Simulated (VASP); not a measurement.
# Na3SCl (Pm-3m) in VASP: notebook, part 2 of 2

VASP 6.6.1. Earlier steps stand in the parts before.

**3. Single point, PBEsol**

This run uses another cell than the first one, of 32.09 Å³/atom, 1.160 times its volume.

INCAR reads:

```
SYSTEM = Na3SCl
PREC     = Accurate       ! precision mode
ENCUT    = 520            ! plane-wave cutoff, eV
EDIFF    = 1E-6           ! SCF threshold, eV
ISMEAR   = 0              ! smearing method
SIGMA    = 0.1            ! smearing width, eV
LREAL    = .False.        ! projectors in reciprocal space
LASPH    = .True.         ! aspherical terms in the spheres
NELM     = 60             ! most SCF steps
ALGO     = Normal         ! electronic algorithm
ISIF     = 2              ! what is computed and relaxed
LWAVE    = .False.        ! write WAVECAR
LCHARG   = .False.        ! write CHGCAR
GGA      = PS             ! functional
NBANDS   = 25             ! bands
```

KPOINTS reads:

```
regular mesh
0
Gamma
  4 4 4
  0 0 0
```

POSCAR reads:

```
Na3SCl
1.0
    5.4340000000      0.0000000000      0.0000000000
    0.0000000000      5.4340000000      0.0000000000
    0.0000000000      0.0000000000      5.4340000000
Cl S Na
1 1 3
Direct
    0.0000000000      0.0000000000      0.0000000000
    0.5000000000      0.5000000000      0.5000000000
    0.5000000000      0.5000000000      0.0000000000
    0.5000000000      0.0000000000      0.5000000000
    0.0000000000      0.5000000000      0.5000000000
```

Potentials or basis: VASP PAW PBE potentials, release 64 (Cl, S, Na_pv).

Launch:

```console
$ cat potpaw_PBE.64/Cl/POTCAR potpaw_PBE.64/S/POTCAR potpaw_PBE.64/Na_pv/POTCAR > POTCAR
$ mpirun -np 1 vasp_std > vasp.out
```

OUTCAR:

```text
SYSTEM = Na3SCl
   PREC = Accurate
   ENCUT = 520
   EDIFF = 1E-6
   ISMEAR = 0
   LREAL = .False.
   LASPH = .True.
   NELM = 60
   ISIF = 2
   GGA = PS

 ion  position               nearest neighbor table
   1  0.000  0.000  0.000-
   2  0.500  0.500  0.500-   3 2.72   4 2.72   5 2.72   3 2.72   4 2.72   5 2.72
   3  0.500  0.500  0.000-   2 2.72   2 2.72
   4  0.500  0.000  0.500-   2 2.72   2 2.72
   5  0.000  0.500  0.500-   2 2.72   2 2.72

  LATTYP: Found a simple cubic cell.
 ALAT       =     5.4340000000

  Lattice vectors:

 A1 = (   5.4340000000,   0.0000000000,   0.0000000000)
 A2 = (   0.0000000000,   5.4340000000,   0.0000000000)
 A3 = (   0.0000000000,   0.0000000000,   5.4340000000)

Analysis of symmetry for initial positions (statically):
=====================================================================
 Subroutine PRICEL returns:
 Original cell was already a primitive cell.

 Routine SETGRP: Setting up the symmetry group for a
 simple cubic supercell.
[... 156 lines left out ...]

  energy without entropy =      -16.27503436  energy(sigma->0) =      -16.27503436

 E-fermi :  -0.9798     XC(G=0):  -6.7204

 val. band max:       -1.4252455882   @ k =   0.0000   0.0000   0.0000
 cond. band min:       1.0281259062   @ k =   0.0000   0.0000   0.0000
 fundamental gap:      2.4533714943
 Fermi energy:        -0.9797716267

 k-point     1 :       0.0000    0.0000    0.0000
  band No.  band energies     occupation
      1     -23.7366      2.00000
      2     -23.7366      2.00000
      3     -23.7366      2.00000
      4     -23.7330      2.00000
      5     -23.7330      2.00000
      6     -23.7330      2.00000
[... 269 lines left out ...]
     24       6.5663      0.00000
     25       6.8295      0.00000

------------------------ aborting loop because EDIFF is reached ----------------------------------------

  FORCE on cell =-STRESS in cart. coord.  units (eV):
  Direction    XX          YY          ZZ          XY          YZ          ZX
  --------------------------------------------------------------------------------------
  -------------------------------------------------------------------------------------
  Total       -2.1744445     -2.1744445     -2.1744445      0.0000000      0.0000000     -0.0000000
  in kB      -21.7120085    -21.7120085    -21.7120085      0.0000000      0.0000000     -0.0000000
  external PRESSURE =     -21.7120085 kB  Pullay stress =       0.0000000 kB

 VOLUME and BASIS-vectors are now :
 -----------------------------------------------------------------------------
  energy-cutoff  :      520.00
  volume of cell :      160.46
      direct lattice vectors                 reciprocal lattice vectors
     5.434000000  0.000000000  0.000000000     0.184026500  0.000000000  0.000000000
     0.000000000  5.434000000  0.000000000     0.000000000  0.184026500  0.000000000
     0.000000000  0.000000000  5.434000000     0.000000000  0.000000000  0.184026500

 POSITION                                       TOTAL-FORCE (eV/Angst)
 -----------------------------------------------------------------------------------
      0.00000      0.00000      0.00000         0.000000      0.000000      0.000000
      2.71700      2.71700      2.71700         0.000000      0.000000      0.000000
      2.71700      2.71700      0.00000         0.000000      0.000000      0.000000
      2.71700      0.00000      2.71700         0.000000      0.000000      0.000000
      0.00000      2.71700      2.71700         0.000000      0.000000      0.000000
 -----------------------------------------------------------------------------------
    total drift:                               -0.000000      0.000000     -0.000000

  FREE ENERGIE OF THE ION-ELECTRON SYSTEM (eV)
  ---------------------------------------------------
  free  energy   TOTEN  =       -16.2750343571 eV

  energy  without entropy=      -16.2750343571  energy(sigma->0) =      -16.27503436
```

OSZICAR:

```text
N       E                     dE             d eps       ncg     rms          rms(c)
DAV:   1     0.282615110209E+03    0.28262E+03   -0.16405E+04   500   0.128E+03
DAV:   2     0.171007534030E+02   -0.26551E+03   -0.25253E+03   518   0.335E+02
DAV:   3    -0.165680549270E+02   -0.33669E+02   -0.33184E+02   646   0.120E+02
DAV:   4    -0.178374804932E+02   -0.12694E+01   -0.12663E+01   573   0.237E+01
DAV:   5    -0.178686222893E+02   -0.31142E-01   -0.31134E-01   711   0.385E+00    0.440E+00
DAV:   6    -0.163735839524E+02    0.14950E+01   -0.23359E+00   633   0.683E+00    0.301E+00
DAV:   7    -0.162550543131E+02    0.11853E+00   -0.37239E-01   625   0.268E+00    0.205E+00
DAV:   8    -0.162691109648E+02   -0.14057E-01   -0.44934E-02   542   0.141E+00    0.522E-01
DAV:   9    -0.162710245286E+02   -0.19136E-02   -0.36101E-03   673   0.355E-01    0.429E-01
DAV:  10    -0.162750020992E+02   -0.39776E-02   -0.57546E-03   551   0.324E-01    0.217E-01
DAV:  11    -0.162749866219E+02    0.15477E-04   -0.27953E-04   634   0.969E-02    0.157E-02
DAV:  12    -0.162750306987E+02   -0.44077E-04   -0.61984E-05   491   0.337E-02    0.101E-02
DAV:  13    -0.162750346299E+02   -0.39312E-05   -0.45991E-06   525   0.130E-02    0.577E-03
DAV:  14    -0.162750343571E+02    0.27279E-06   -0.11760E-06   494   0.570E-03
   1 F= -.16275034E+02 E0= -.16275034E+02  d E =-.673239E-11
```

Wall time 14 s (1 thread of Intel Xeon 6975P-C (Granite Rapids), shared host); peak memory 0.25 GiB.

Results:

- Free energy: -16.2750 eV
- Pressure: -2.2 GPa
- Band gap on the k mesh: 2.45 eV, direct

Caveat: the PAW data sets were made with another functional, which shifts forces and pressure a little. PBEsol gaps usually lie below the measured ones, often by a third to a half.

**4. Relaxation of cell and atoms, PBEsol**

This run uses another cell than the first one, of 32.09 Å³/atom, 1.160 times its volume.

INCAR reads:

```
SYSTEM = Na3SCl
PREC = Accurate
ENCUT = 600
EDIFF = 1E-6
ISMEAR = 0
SIGMA = 0.02
LREAL = .FALSE.
LASPH = .TRUE.
NELM = 60
ALGO = Normal
ISIF = 3
LWAVE = .FALSE.
LCHARG = .FALSE.
GGA = PS
IBRION = 2
NSW = 100
EDIFFG = -0.005
```

KPOINTS reads:

```
regular mesh
0
G
  4 4 4
  0 0 0
```

POSCAR is that of step 3.

Launch:

```console
$ cat potpaw_PBE.64/Cl/POTCAR potpaw_PBE.64/S/POTCAR potpaw_PBE.64/Na_pv/POTCAR > POTCAR
$ mpirun -np 1 vasp_std > vasp.out
```

It took 99 s on 1 thread of Intel Xeon 6975P-C (Granite Rapids), shared host; peak memory 0.34 GiB.

Results (log left out):

| Quantity | Value |
| --- | --- |
| Free energy | -16.4431 eV |
| Relaxed volume | 27.78 Å³/atom |
| Relaxed cell | a = 5.179 Å, b = 5.179 Å, c = 5.179 Å, α = 90.00°, β = 90.00°, γ = 90.00° |
| Space group after relaxing (to 0.05 Å) | Pm-3m (No. 221) |
| Energy gained by relaxing | 33.5 meV/atom |
| Ionic steps | 16 |
| Pressure after relaxing | 0.0 GPa |
| Band gap on the k mesh | 2.66 eV, direct |

Step by step:
| step | energy change (eV) | largest force (eV/Å) | pressure (GPa) | volume (Å³) |
| --- | --- | --- | --- | --- |
| 1 | 0.0000 | 0.0000 | -2.17 | 160.46 |
| 2 | -0.1115 | 0.0000 | -1.41 | 150.58 |
| 3 | -0.1668 | 0.0000 | -0.19 | 139.96 |
| 4 | -0.1675 | 0.0000 | 0.04 | 138.52 |
| 5 | -0.1675 | 0.0000 | -0.03 | 138.94 |
| 6 | -0.1675 | 0.0000 | -0.03 | 138.93 |
| 7 | -0.1675 | 0.0000 | -0.04 | 138.93 |
| 8 | -0.1675 | 0.0000 | -0.03 | 138.93 |
| 9 | -0.1675 | 0.0000 | -0.03 | 138.93 |
| 10 | -0.1675 | 0.0000 | -0.03 | 138.93 |
| 11 | -0.1675 | 0.0000 | -0.03 | 138.93 |
| 12 | -0.1675 | 0.0000 | -0.03 | 138.93 |
| 13 | -0.1675 | 0.0000 | -0.04 | 138.93 |
| 14 | -0.1675 | 0.0000 | -0.04 | 138.92 |
| 15 | -0.1675 | 0.0000 | -0.04 | 138.92 |
| 16 | -0.1675 | 0.0000 | -0.03 | 138.90 |

Final structure:
```yaml
crystal:
  lattice:
    - [5.17890, 0.00000, 0.00000]
    - [0.00000, 5.17890, 0.00000]
    - [0.00000, 0.00000, 5.17890]
  atoms:
    - { symbol: Cl, position: [0.00000, 0.00000, 0.00000] }
    - { symbol: S, position: [0.50000, 0.50000, 0.50000] }
    - { symbol: Na, position: [0.50000, 0.50000, 0.00000] }
    - { symbol: Na, position: [0.50000, 0.00000, 0.50000] }
    - { symbol: Na, position: [0.00000, 0.50000, 0.50000] }
```

Levels at points of the mesh, in eV from the valence-band top:
```csv
k point,band 14,band 15,band 16,band 17,band 18,band 19,band 20,band 21
"(0.00, 0.00, 0.00)",-1.20,0.00,0.00,0.00,2.66,5.56,5.56,8.38
"(0.50, 0.00, 0.00)",-1.07,-0.80,-0.14,-0.14,4.89,4.94,6.63,7.40
"(0.50, 0.50, 0.00)",-1.04,-0.25,-0.25,-0.10,4.52,5.29,6.78,6.78
"(0.50, 0.50, 0.50)",-1.32,-0.66,-0.66,-0.66,5.96,5.96,5.96,7.14
```

Caveat: the PAW data sets were made with another functional, which shifts forces and pressure a little.

**5. The runs side by side**

```csv
task,cell,cutoff (eV),smearing,gap on the mesh (eV),pressure (GPa)
single point,"Pm-3m, 27.67 Å³/atom",520,gaussian 0.02 eV,2.67,0.1
single point,"Pm-3m, 32.09 Å³/atom",520,gaussian 0.1 eV,2.45,-2.2
relaxation of cell and atoms,relaxed,600,gaussian 0.02 eV,2.66,0.0
```

Alike in all rows: level PBEsol; potentials or basis VASP PAW PBE potentials, release 64 (Cl, S, Na_pv); no spin polarisation; k mesh 4 × 4 × 4.

Caveats: the PAW data sets were made with another functional, which shifts forces and pressure a little.

Absolute energies hang on the potentials; compare differences alone.
